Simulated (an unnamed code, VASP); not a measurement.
# Cross-check of Ta9Te7Se11 (TaSe1.2Te0.8, 1T polymorph) between VASP and the unnamed code, part 2 of 3

Aim: how closely do two programs agree when they are given the same cell, functional and k mesh? The cell is invented: As first built, before any earlier steps moved the atoms or strained the cell (in the runner's words): 3x3x1 conventional cells of the TaSe2 type (27 atoms: 11 Se, 7 Te, 9 Ta); Se/Te share their sites, the best of 600 random draws by like-pair counts in two shells; start lattice of TaSe2; atoms moved at random by 0.02 A. It may not be a known or stable phase. Of the first pair: The structure shown is the start of the unnamed-code relaxation below; VASP solves that cell, so the two are compared at the walk's first step.

VASP 6.6.1 and the unnamed code.

So far: The starting structure; the unnamed code: relaxation, PBE.

## Step 3: VASP: single point, PBE, start cell, pair 1

Level of this step: PBE; plane waves and PAW (Se, Te, Ta_pv); invented cell (VASP).

The same cell, functional, mesh and smearing now go to VASP, with its own data sets.

Lines of VASP's logs that name or quote its potential files are left out.

The input, INCAR:

```
SYSTEM = Ta9Te7Se11
PREC = Accurate
ENCUT = 400
EDIFF = 1E-06
NELM = 120
ISMEAR = 1
SIGMA = 0.15
LREAL = .FALSE.
ALGO = Normal
GGA = PE
NBANDS = 124
LASPH = .TRUE.
LORBIT = 11
LWAVE = .FALSE.
LCHARG = .FALSE.
ISIF = 2
GGA_COMPAT = .FALSE.
KPAR = 4
```

The input, POSCAR:

```
Ta9Te7Se11
1.0
   10.5295400000      0.0000000000      0.0000000000
   -5.2647700000      9.1188500000      0.0000000000
    0.0000000000      0.0000000000      6.5996000000
Se Te Ta
11 7 9
Direct
    0.1114420511      0.5556621723      0.2456209467
    0.2225109370      0.7740011076      0.7501969816
    0.1079339917      0.8875022618      0.2451663737
    0.5574773562      0.1133914913      0.7509546033
    0.4468891892      0.2268926455      0.2491060064
    0.5535130710      0.4462185473      0.7538335657
    0.4450925337      0.8898051838      0.2492575308
    0.8907302808      0.1133914913      0.7545911873
    0.7803016168      0.2236027569      0.2441057034
    0.8882572008      0.4486311322      0.7509546033
    0.7769689075      0.8912308021      0.2501666768
    0.2234137695      0.1140494690      0.7520152737
    0.1089981545      0.2193259018      0.2528941148
    0.2233393549      0.4461088843      0.7486817383
    0.4436306123      0.5518239690      0.2447118007
    0.5586631111      0.7811291994      0.7585308200
    0.7765771135      0.5529205985      0.2480453361
    0.8891540060      0.7795939181      0.7550457603
    0.0043363958      0.0016449443      0.9999090854
    0.0008390917      0.3329367190      0.9988484151
    0.9989021269      0.6663120898      0.9983938421
    0.3320839084      0.9969458868      0.9988484151
    0.3338286143      0.3318400895      0.9971816474
    0.3363409797      0.6656541121      0.0054548761
    0.6672989373      0.0012062925      0.0028789624
    0.6647474057      0.3317304265      0.0004545730
    0.6676005699      0.6685053488      0.9986968907
```

The input, KPOINTS:

```
Automatic mesh
0
Gamma
3 3 4
0 0 0
```

The projector-augmented-wave data sets are Se, Te and Ta_pv (PBE family, release 64).

Launch:

```sh
$ mpirun -np 4 vasp_std
```

Numbers of over 12 decimals in the logs are rounded to 6 here.

Output:

```text
[banner, memory and clock lines left out]
running    4 mpi-ranks, on    1 nodes
 distrk:  each k-point on    1 cores,    4 groups
 distr:  one band on    1 cores,    1 groups

 POSCAR found type information on POSCAR SeTeTa
 POSCAR found :  3 types and      27 ions
|                                                                             |
|               ----> ADVICE to this user running VASP <----                  |
|                                                                             |
|     You have a (more or less) 'large supercell' and for larger cells it     |
|     might be more efficient to use real-space projection operators.         |
|     Therefore, try LREAL= Auto in the INCAR file.                           |
|     Mind: For very accurate calculation, you might also keep the            |
|     reciprocal projection scheme (i.e. LREAL=.FALSE.).                      |
|                                                                             |

 LDA part: xc-table for (Slater+PW92), standard interpolation
 POSCAR, INCAR and KPOINTS ok, starting setup
 FFT: planning ... GRIDC
 FFT: planning ... GRID_SOFT
 FFT: planning ... GRID
 WAVECAR not read
 entering main loop
       N       E                     dE             d eps       ncg     rms          rms(c)
DAV:   1     0.152746785835E+04    0.15275E+04   -0.86241E+04  5352   0.123E+03
DAV:   2    -0.586658133747E+02   -0.15861E+04   -0.15394E+04  5636   0.316E+02
DAV:   3    -0.181367796376E+03   -0.12270E+03   -0.11907E+03  5712   0.793E+01
DAV:   4    -0.186039971956E+03   -0.46722E+01   -0.45967E+01  5592   0.150E+01
DAV:   5    -0.186231063029E+03   -0.19109E+00   -0.19037E+00  6796   0.282E+00    0.505E+01
DAV:   6    -0.179858271296E+03    0.63728E+01   -0.32591E+01  5464   0.146E+01    0.264E+01
DAV:   7    -0.179527484992E+03    0.33079E+00   -0.15032E+01  5708   0.914E+00    0.109E+01
DAV:   8    -0.178615245596E+03    0.91224E+00   -0.45973E+00  6184   0.614E+00    0.345E+00
DAV:   9    -0.178484435638E+03    0.13081E+00   -0.79252E-01  5980   0.251E+00    0.177E+00
DAV:  10    -0.178482116858E+03    0.23188E-02   -0.93226E-02  5864   0.952E-01    0.944E-01
DAV:  11    -0.178481156478E+03    0.96038E-03   -0.22095E-02  5960   0.568E-01    0.629E-01
DAV:  12    -0.178480598680E+03    0.55780E-03   -0.17093E-02  5824   0.450E-01    0.349E-01
DAV:  13    -0.178480860842E+03   -0.26216E-03   -0.24779E-03  5648   0.159E-01    0.182E-01
DAV:  14    -0.178480837395E+03    0.23447E-04   -0.79587E-04  5744   0.872E-02    0.106E-01
DAV:  15    -0.178480886871E+03   -0.49476E-04   -0.31449E-04  6320   0.640E-02    0.426E-02
DAV:  16    -0.178480894906E+03   -0.80344E-05   -0.87426E-05  6176   0.358E-02    0.197E-02
DAV:  17    -0.178480895292E+03   -0.38642E-06   -0.15044E-05  5888   0.146E-02    0.132E-02
DAV:  18    -0.178480895268E+03    0.23967E-07   -0.28318E-06  3848   0.630E-03
   1 F= -.17848090E+03 E0= -.17847982E+03  d E =-.321780E-02
```

From OUTCAR (step 3):

```text
ion  position               nearest neighbor table
   1  0.111  0.556  0.246-  24 2.59  20 2.60  21 2.61
   2  0.223  0.774  0.750-  22 2.61  21 2.62  24 2.64
   3  0.108  0.888  0.245-  19 2.56  21 2.59  22 2.61
   4  0.557  0.113  0.751-  26 2.58  25 2.62  22 2.63
   5  0.447  0.227  0.249-  26 2.58  23 2.59  22 2.67
   6  0.554  0.446  0.754-  23 2.57  27 2.59  26 2.62
   7  0.445  0.890  0.249-  25 2.60  22 2.60  24 2.60
   8  0.891  0.113  0.755-  20 2.57  25 2.61  19 2.62
   9  0.780  0.224  0.244-  25 2.58  20 2.58  26 2.60
  10  0.888  0.449  0.751-  21 2.57  26 2.62  20 2.65
  11  0.777  0.891  0.250-  25 2.58  27 2.62  19 2.65
  12  0.223  0.114  0.752-  23 2.56  19 2.58  22 2.63  14 3.50  18 3.52
  13  0.109  0.219  0.253-  19 2.59  20 2.63  23 2.66  15 3.51
  14  0.223  0.446  0.749-  20 2.62  24 2.62  23 2.62  12 3.50  16 3.53
  15  0.444  0.552  0.245-  24 2.56  23 2.59  27 2.61  17 3.50  13 3.51
  16  0.559  0.781  0.759-  27 2.57  25 2.57  24 2.60  18 3.49  14 3.53
  17  0.777  0.553  0.248-  26 2.60  21 2.61  27 2.63  15 3.50
  18  0.889  0.780  0.755-  27 2.58  19 2.59  21 2.59  16 3.49  12 3.52
  19  0.004  0.002  1.000-   3 2.56  12 2.58  18 2.59  13 2.59   8 2.62  11 2.65  23 3.47  22 3.48
                            21 3.50  20 3.51  27 3.53  25 3.55
  20  0.001  0.333  0.999-   8 2.57   9 2.58   1 2.60  14 2.62  13 2.63  10 2.65  25 3.50  19 3.51
                            23 3.51  24 3.52  21 3.52  26 3.53
  21  0.999  0.666  0.998-  10 2.57  18 2.59   3 2.59   1 2.61  17 2.61   2 2.62  22 3.49  27 3.50
                            19 3.50  20 3.52  26 3.52  24 3.56
  22  0.332  0.997  0.999-   7 2.60   3 2.61   2 2.61  12 2.63   4 2.63   5 2.67  19 3.48  21 3.49
                            25 3.51  24 3.51  26 3.51  23 3.52
  23  0.334  0.332  0.997-  12 2.56   6 2.57  15 2.59   5 2.59  14 2.62  13 2.66  19 3.47  26 3.49
                            24 3.50  20 3.51  22 3.52  27 3.53
  24  0.336  0.666  0.005-  15 2.56   1 2.59  16 2.60   7 2.60  14 2.62   2 2.64  27 3.47  23 3.50
                            25 3.51  22 3.51  20 3.52  21 3.56
  25  0.667  0.001  0.003-  16 2.57   9 2.58  11 2.58   7 2.60   8 2.61   4 2.62  26 3.49  20 3.50
                            27 3.50  22 3.51  24 3.51  19 3.55
  26  0.665  0.332  0.000-   5 2.58   4 2.58  17 2.60   9 2.60  10 2.62   6 2.62  23 3.49  25 3.49
                            22 3.51  21 3.52  27 3.53  20 3.53
  27  0.668  0.669  0.999-  16 2.57  18 2.58   6 2.59  15 2.61  11 2.62  17 2.63  24 3.47  21 3.50
                            25 3.50  19 3.53  23 3.53  26 3.53

  LATTYP: Found a hexagonal cell.
 ALAT       =    10.5295400000
 C/A-ratio  =     0.6267700203

 Subroutine GETGRP returns: Found  1 space group operations
 (whereof  1 operations were pure point group operations)

The static configuration has the point symmetry C_1 .

 Found     19 irreducible k-points:

   k-points           NKPTS =     19   k-points in BZ     NKDIM =     19   number of bands    NBANDS=    124

   dimension x,y,z NGX =    70 NGY =   70 NGZ =   48
   dimension x,y,z NGXF=   140 NGYF=  140 NGZF=   96

   ENCUT  =  400.0 eV  29.40 Ry    5.42 a.u.  17.17 17.17 10.76*2*pi/ulx,y,z

   NELECT =     207.0000    total number of electrons

 k-points in reciprocal lattice and weights: Automatic mesh
   0.00000000  0.00000000  0.00000000       0.028
   0.33333333  0.00000000  0.00000000       0.056
   0.00000000  0.33333333  0.00000000       0.056
  -0.33333333  0.33333333  0.00000000       0.056
   0.33333333  0.33333333  0.00000000       0.056
   0.00000000  0.00000000  0.25000000       0.056
   0.33333333  0.00000000  0.25000000       0.056
   0.00000000  0.33333333  0.25000000       0.056
  -0.33333333  0.33333333  0.25000000       0.056
[...]
-0.33333333  0.33333333  0.50000000       0.056
   0.33333333  0.33333333  0.50000000       0.056

 average (electrostatic) potential at core
       1 -52.8870       2 -52.8915       3 -52.8775       4 -52.8605       5 -52.8921
       6 -52.9112       7 -52.8681       8 -52.8927       9 -52.9043      10 -52.8541
      11 -52.8619      12 -88.8482      13 -88.8200      14 -88.8105      15 -88.8732
      16 -88.8393      17 -88.8148      18 -88.8532      19 -37.5614      20 -37.7587
      21 -37.7503      22 -37.9330      23 -37.4322      24 -37.5834      25 -37.8812
      26 -37.9018      27 -37.4674

 E-fermi :   5.7532

 k-point     1 :       0.0000    0.0000    0.0000
  band No.  band energies     occupation
    ...
    101       5.0218      2.00000
    102       5.0961      2.00000
    103       5.1136      2.00000
    104       5.4840      2.02928
    105       5.7808      0.69379
    106       5.8017      0.48305
    107       6.0727     -0.01026
    108       6.0865     -0.00731
    109       6.8656     -0.00000
    110       6.8755     -0.00000
    ...

 k-point     2 :       0.3333    0.0000    0.0000
  band No.  band energies     occupation
    ...
    102       5.4863      2.03048
    103       5.6097      2.04000
    104       5.6554      1.88394
    105       5.7420      1.12604
    106       5.7624      0.89580
    107       6.4208     -0.00000
    108       6.5269     -0.00000
    109       6.5783     -0.00000
    110       6.8284     -0.00000
    111       6.8424     -0.00000
    ...

 k-point     3 :       0.0000    0.3333    0.0000
  band No.  band energies     occupation
    ...
    101       5.2151      2.00000
    102       5.5065      2.04207
    103       5.6207      2.01676
    104       5.6310      1.98724
    105       5.7248      1.31392
    106       5.8112      0.39609
    107       6.3804     -0.00000
    108       6.5789     -0.00000
    109       6.6198     -0.00000
    110       6.7911     -0.00000
    ...

  Total       36.8659597     39.6393465     59.2581216     -0.1334602      2.0050273      0.2929526
  in kB       93.2114023    100.2235968    149.8274468     -0.3374390      5.0694842      0.7406974
  external PRESSURE =     114.4208153 kB  Pullay stress =       0.0000000 kB

  energy-cutoff  :      400.00
  volume of cell :      633.68
      direct lattice vectors                 reciprocal lattice vectors
    10.529540000  0.000000000  0.000000000     0.094970910  0.054831475  0.000000000
    -5.264770000  9.118850000  0.000000000     0.000000000  0.109662951  0.000000000
     0.000000000  0.000000000  6.599600000     0.000000000  0.000000000  0.151524335

 POSITION                                       TOTAL-FORCE (eV/Angst)
 -----------------------------------------------------------------------------------
     -1.75200      5.06700      1.62100        -0.069936     -0.052270      0.522393
     -1.73200      7.05800      4.95100        -0.086647      0.377261     -0.157704
     -3.53600      8.09300      1.61800         0.444101      0.074758      0.647026
      5.27300      1.03400      4.95600        -0.065430     -0.213098     -0.226376
      3.51100      2.06900      1.64400         0.177812     -0.644258      0.309512
      3.47900      4.06900      4.97500         0.506987     -0.106326     -0.688877
      0.00200      8.11400      1.64500        -0.062358      0.157168      0.403208
      8.78200      1.03400      4.98000        -0.183713     -0.105877     -0.530882
      7.03900      2.03900      1.61100        -0.256566      0.022304      0.634409
      6.99100      4.09100      4.95600         0.064219     -0.348024     -0.280921
      3.48900      8.12700      1.65100         0.061827     -0.050888      0.301527
      1.75200      1.04000      4.96300         0.437357     -0.636489     -4.547845
     -0.00700      2.00000      1.66900         0.000468      0.405536      3.659243
      0.00300      4.06800      4.94100        -0.161949      0.083208     -3.771854
      1.76600      5.03200      1.61500         0.154909      0.187417      4.742387
      1.77000      7.12300      5.00600        -0.369667      0.085130     -4.836716
      5.26600      5.04200      1.63700         0.135763      0.223159      3.995549
      5.25800      7.10900      4.98300         0.193837     -0.060939     -4.642012
      0.03700      0.01500      6.59900        -1.251740     -0.461969      1.391376
     -1.74400      3.03600      6.59200        -1.679162      0.066772      0.003839
      7.01000      6.07600      6.58900         2.051029     -0.018133      0.138950
     -1.75200      9.09100      6.59200         0.883300     -0.308764      1.052727
      1.76800      3.02600      6.58100         1.353066     -0.011044      0.530090
      0.03700      6.07000      0.03600        -2.418191      1.176318      0.661063
      7.02000      0.01100      0.01900        -0.065796      1.405775      1.221061
      5.25300      3.02500      0.00300         0.000443     -1.104697     -1.341266
      3.51000      6.09600      6.59100         0.206038     -0.142029      0.810090
 -----------------------------------------------------------------------------------
    total drift:                                0.000011      0.000142      0.000535

  FREE ENERGIE OF THE ION-ELECTRON SYSTEM (eV)
  ---------------------------------------------------
  free  energy   TOTEN  =      -178.4808952683 eV

  energy  without entropy=     -178.4776774717  energy(sigma->0) =     -178.47982267

 total charge
# of ion       s       p       d       tot
------------------------------------------
    1        1.471   2.362   0.056   3.889
    2        1.473   2.348   0.054   3.875
    3        1.469   2.371   0.058   3.898
    4        1.471   2.357   0.054   3.883
    5        1.472   2.355   0.056   3.883
    6        1.470   2.368   0.059   3.897
    7        1.471   2.361   0.055   3.886
    8        1.470   2.367   0.058   3.895
    9        1.472   2.369   0.058   3.898
   10        1.471   2.359   0.054   3.884
   11        1.471   2.356   0.054   3.880
   12        1.385   2.122   0.090   3.597
   13        1.384   2.098   0.081   3.564
   14        1.383   2.106   0.083   3.573
   15        1.386   2.122   0.091   3.598
   16        1.385   2.130   0.091   3.607
   17        1.385   2.110   0.083   3.578
   18        1.386   2.124   0.089   3.599
   19        0.311   6.200   2.457   8.968
   20        0.304   6.188   2.375   8.868
   21        0.308   6.192   2.385   8.885
   22        0.295   6.172   2.309   8.776
   23        0.314   6.208   2.510   9.032
   24        0.311   6.198   2.448   8.957
   25        0.303   6.186   2.338   8.827
   26        0.302   6.184   2.329   8.814
   27        0.316   6.206   2.506   9.029
--------------------------------------------------
tot         28.640  96.521  22.880 148.041

[... 3 further parts left out ...]
```

This run has no spin polarisation. Its electron count is odd, so without a moment it is a metal by construction. The k-mesh is coarse for a metal.

## Step 4: Differences

Known differences besides the potentials themselves: the data sets hold 405 valence electrons in the unnamed code (on its default PAW (the set named soft_2) files) and 207 in VASP; the cutoff is 420 eV in the unnamed code and 400 eV in VASP. Total energies have different zeros and are not compared.

Forces on 7 of the 27 atoms, those with the largest forces and the largest differences (eV/Å; atoms numbered as in POSCAR):

```
atom        unnamed x, y, z           VASP x, y, z
Te12  0.430, -0.640, -4.514  0.437, -0.636, -4.548
Te13    0.002, 0.399, 3.621    0.000, 0.406, 3.659
Te14  -0.166, 0.079, -3.740  -0.162, 0.083, -3.772
Te15    0.156, 0.188, 4.703    0.155, 0.187, 4.742
Te16  -0.364, 0.088, -4.794  -0.370, 0.085, -4.837
Te17    0.142, 0.229, 3.975    0.136, 0.223, 3.996
Te18  0.195, -0.062, -4.620  0.194, -0.061, -4.642
```

The forces differ by 16 meV/Å r.m.s., which is 1.1 % of the r.m.s. force of 1.433 eV/Å (both taken over all components).

## Step 5: unnamed code: relaxation, PBE

This run makes the geometry at which the two programs are then compared. The cell compared in this pair holds 727.53 Å³, against 633.68 Å³ for the pair before.

The structure compared here is the end of the unnamed-code relaxation.

This is the run of step 2 again, met here at its other cell.

(Part 2 of 3 ends here.)

[Lines on the potential files, build, host, timing and source positions are cut from VASP's logs without a mark.]

[Logs are printed without paths, hosts, clocks, repeated set-up lines and the standing remarks that a program may print on its own settings, such as how far it seeks lower states.]

[Hosts, paths, dates, database ids (printed as entryN), source tags and the programs' standing remarks are cut or masked in the printed files.]

[VASP runs that did not converge can be left out without a line of their own.]
